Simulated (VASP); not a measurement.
The cell holds one Rb (bcc) (100) slab, with vacuum along c, ions free to move until forces fall under 0.03 eV/Å, no reconstruction beyond this cell, dipole correction on.

Consider the following.

```xyz
6
Lattice="5.6724 0.0000 0.0000 0.0000 5.6724 0.0000 0.0000 0.0000 32.0766" Properties=species:S:1:pos:R:3 pbc="T T T"
Rb     2.8362     0.0000     8.9324
Rb     0.0000     2.8362    11.7878
Rb     2.8362     0.0000    14.6280
Rb     0.0000     2.8362    17.4486
Rb     2.8362     0.0000    20.2888
Rb     0.0000     2.8362    23.1442
```

These are PBE GGA, VASP's PBE PAW potentials (set 64) (plane waves; VASP) values and carry that method's errors. Settings: 400 eV cut-off, 5×5×1 Γ-centred mesh, first-order Methfessel-Paxton smearing of 0.10 eV, potentials Rb_sv.

Slab and bulk use different k-meshes, so the surface energy is good to a few per cent at best.

Task: Predict its surface energy, work function, band gap (on the k-mesh).

Result: 
```
Property                                                     Value
------------------------  ----------------------------------------
surface energy                                           0.10 J/m²
work function                                              2.18 eV
band gap (on the k-mesh)  none (metal, semimetal or under 0.01 eV)
```

The cell is a thin slab with vacuum, built from Rb (bcc): (100) face.
